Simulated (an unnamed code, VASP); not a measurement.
# Al108P107 (V_P) in two plane-wave programs

Aim: how closely do two programs agree when they are given the same cell, functional and k mesh? The cell is taken from a series of runs on this material, whose earlier steps may have relaxed, scaled, displaced or heated it; both programs get it as it stands.

Calculated with the unnamed code; plane waves, with VASP 6.6.1 beside it; LDA.

## 1. The structure

The cell holds 215 atoms: 108 Al and 107 P. Its edges and angles: a = 16.301 Å, b = 16.301 Å, c = 16.301 Å, α = 90.0°, β = 90.0°, γ = 90.0°. It derives from AlP (AlP (F-43m)). Nearest the centre at fractional (0.417, 0.417, 0.583): Al60 at 2.27 Å, Al54 at 2.27 Å, Al55 at 2.28 Å, Al57 at 2.28 Å, P163 at 3.79 Å, P166 at 3.79 Å, P161 at 3.79 Å, P165 at 3.79 Å. The cell carries charge +1.

## 2. VASP: single point, LDA

A single point takes one fixed geometry, so differences don't come from the geometry; what else differs is listed under the comparison.

Lines of VASP's logs that name or quote its potential files are left out.

The input, INCAR:

```
SYSTEM = Al108P107
PREC = Accurate
ENCUT = 400
EDIFF = 1E-06
NELM = 120
ISMEAR = -1
SIGMA = 0.01
LREAL = Auto
ALGO = Normal
GGA = CA
NELECT = 858
NBANDS = 579
LORBIT = 11
LWAVE = .FALSE.
LCHARG = .FALSE.
ISIF = 2
LASPH = .TRUE.
GGA_COMPAT = .FALSE.
EFERMI = MIDGAP
```

The input, POSCAR:

```
Al108P107
1.0
   16.3012475109      0.0000000000      0.0000000000
    0.0000000000      0.0000000000    -16.3012475109
    0.0000000000     16.3012475109      0.0000000000
Al P
108 107
Direct
    0.9997564291      0.9998625101      0.9999629253
    0.9997083944      0.1666544202      0.1665552052
[... 16 atom lines left out ...]
    0.1658690787      0.3332172080      0.4999889151
    0.1676687134      0.5001493235      0.3345207381
[... 2 atom lines left out ...]
    0.1675025058      0.3328488952      0.8321920360
    0.1658796142      0.4998541940      0.6666660074
[... 6 atom lines left out ...]
    0.1676514223      0.6653431916      0.4996883935
[... 10 atom lines left out ...]
    0.3330345570      0.1659265669      0.4999385236
[... 1 atom line left out ...]
    0.5001250422      0.1676514425      0.3343899075
[... 1 atom line left out ...]
    0.3327411253      0.1676807556      0.8321441629
[... 1 atom line left out ...]
    0.4998055879      0.1659235576      0.6666513567
[... 4 atom lines left out ...]
    0.3330960467      0.3332058467      0.3327191996
    0.3359731589      0.4970890139      0.5027695175
    0.4973041919      0.3356764367      0.5024263704
    0.4997647963      0.4998998847      0.3326884741
    0.3356366114      0.3357825888      0.6641335378
    0.3330458113      0.4998808104      0.8338892270
    0.4997705301      0.3331928107      0.8338915844
    0.4970224353      0.4971833466      0.6639125428
[... 4 atom lines left out ...]
    0.3328304641      0.6653553099      0.3344919502
[... 1 atom line left out ...]
    0.4997748194      0.6671061312      0.4999688365
[... 1 atom line left out ...]
    0.3331125057      0.6670965169      0.6666263225
[... 1 atom line left out ...]
    0.5000760341      0.6654151214      0.8321554375
[... 6 atom lines left out ...]
    0.6653086270      0.1676616480      0.4995671710
[... 10 atom lines left out ...]
    0.6653429814      0.3328354666      0.3343622366
    0.6670183027      0.4999411671      0.4999075163
[... 2 atom lines left out ...]
    0.6670032989      0.3332033529      0.6666140716
    0.6652246857      0.5002141299      0.8321030919
[... 10 atom lines left out ...]
    0.6652622823      0.6653879085      0.6669345820
[... 10 atom lines left out ...]
    0.2518315164      0.2519429263      0.5826156580
[... 8 atom lines left out ...]
    0.0828965034      0.4165374716      0.5833290017
[... 1 atom line left out ...]
    0.2519612497      0.4158156416      0.4188283402
    0.2519354659      0.5810289646      0.5840212928
[... 2 atom lines left out ...]
    0.2517791185      0.4172044021      0.7479676983
[... 17 atom lines left out ...]
    0.4164377613      0.0830329273      0.5832717289
    0.4157098296      0.2518958719      0.4186725242
[... 1 atom line left out ...]
    0.5810627670      0.2518893515      0.5839996652
[... 1 atom line left out ...]
    0.4171645668      0.2519301324      0.7478934441
[... 2 atom lines left out ...]
    0.4164559587      0.4165161724      0.2497559901
[... 3 atom lines left out ...]
    0.4171715410      0.5810781142      0.4187586141
    0.5810594977      0.4172540654      0.4186416530
    0.5809879822      0.5810975387      0.5825964700
    0.4164098048      0.4165446662      0.9168147941
    0.4157150187      0.5810981215      0.7478878650
    0.5809474654      0.4158135545      0.7478231893
[... 5 atom lines left out ...]
    0.4164486968      0.7500707777      0.5833086906
[... 23 atom lines left out ...]
    0.7499227167      0.4165488483      0.5832463966
[... 18 atom lines left out ...]
    0.9164174089      0.9165326659      0.9165675579
```

The input, KPOINTS:

```
Automatic mesh
0
Gamma
1 1 1
0 0 0
```

Potentials, in the order of the species: Al and P (LDA family, release 64).

Launch:

```
> export OMP_NUM_THREADS=3
> mpirun -np 1 vasp_gam
```

Numbers of over 12 decimals in the logs are rounded to 6 here.

Log:

```text
[banner, memory and clock lines left out]
running    1 mpi-ranks, on    1 nodes
[...]
Offloading initialized ...    1 GPUs detected
[...]
LDA part: xc-table for (Slater(with rela. corr.)+CA(PZ))
 , standard interpolation
 POSCAR, INCAR and KPOINTS ok, starting setup
[...]
entering main loop
       N       E                     dE             d eps       ncg     rms          rms(c)
DAV:   1     0.404625438813E+04    0.40463E+04   -0.32060E+05  1158   0.106E+03
DAV:   2    -0.738630965426E+03   -0.47849E+04   -0.44878E+04  1457   0.202E+02
DAV:   3    -0.125944480772E+04   -0.52081E+03   -0.51540E+03  1420   0.635E+01
DAV:   4    -0.127466564649E+04   -0.15221E+02   -0.15153E+02  1396   0.130E+01
DAV:   5    -0.127506086624E+04   -0.39522E+00   -0.39470E+00  1404   0.222E+00BRMIX: very serious problems
 the old and the new charge density differ
 old charge density:   859.00000 new  858.00003
    0.487E+01
DAV:   6    -0.123504361153E+04    0.40017E+02   -0.73142E+01  1324   0.631E+00    0.311E+01
DAV:   7    -0.122792261469E+04    0.71210E+01   -0.33462E+01  1388   0.431E+00    0.112E+01
DAV:   8    -0.122737153172E+04    0.55108E+00   -0.39538E+00  1284   0.172E+00    0.204E+00
DAV:   9    -0.122736741142E+04    0.41203E-02   -0.19863E-01  1308   0.455E-01    0.877E-01
[...]
DAV:  13    -0.122736709258E+04   -0.35178E-04   -0.14015E-04  1364   0.128E-02    0.320E-02
DAV:  14    -0.122736709140E+04    0.11801E-05   -0.19217E-05  1308   0.487E-03    0.197E-02
DAV:  15    -0.122736709107E+04    0.32402E-06   -0.49014E-06  1292   0.211E-03
   1 F= -.12273671E+04 E0= -.12273671E+04  d E =0.000000E+00
```

From OUTCAR (step 2):

```text
  FREE ENERGIE OF THE ION-ELECTRON SYSTEM (eV)
  ---------------------------------------------------
  free  energy   TOTEN  =     -1227.3670910713 eV

  energy  without entropy=    -1227.3670910713  energy(sigma->0) =    -1227.36709107
```

The run ends at a pressure of -0.46 GPa, with forces up to 0.023 eV/Å.

(Continued in part 2 of 2.)

[Lines on the potential files, build, host, timing and source positions are cut from VASP's logs without a mark.]

[Logs are printed without paths, hosts, clocks, repeated set-up lines and the standing remarks that a program may print on its own settings, such as how far it seeks lower states.]

[Hosts, paths, dates, database ids (printed as entryN), source tags and the programs' standing remarks are cut or masked in the printed files.]

[VASP runs that did not converge can be left out without a line of their own.]
